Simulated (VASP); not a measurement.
Input:

```
Te
1.0
    4.32860     0.00000     0.00000
   -2.16430     3.74868     0.00000
    0.00000     0.00000     5.96691
Te
3
Cartesian
  1.21616   0.00000   0.99449
 -0.60808   1.05322   4.97242
  1.55622   2.69545   2.98345
```

Calculation: PBEsol GGA, VASP's PBE PAW potentials (set 64) (plane waves; VASP). Numerical set-up: 400 eV cut-off, Gaussian smearing of 0.050 eV, potentials Te.

Task: Give the energies of bands 4 to 12 at the high-symmetry points, in eV from the Fermi level.

Result: 
```tsv
band	Γ	M	K	A	L	H
4	-2.96	-5.10	-4.62	-4.12	-6.06	-5.44
5	-2.63	-4.64	-4.62	-2.65	-3.70	-5.37
6	-2.63	-3.96	-3.40	-2.65	-3.68	-5.37
7	-1.75	-3.84	-3.40	-1.29	-2.72	-0.93
8	-1.75	-0.90	-3.23	-0.88	-2.44	-0.01
9	-1.06	-0.74	-3.17	-0.88	-0.33	0.00
10	0.99	0.61	3.00	0.30	0.40	0.00
11	0.99	0.62	3.00	0.35	1.98	1.00
12	1.68	2.47	3.22	0.35	2.63	1.00
```

It has no gap at this level: it comes out as a metal or semimetal.

The structure comes from a measured Te entry (P3_221) of the Crystallography Open Database, whose conditions weren't checked. It was relaxed first.
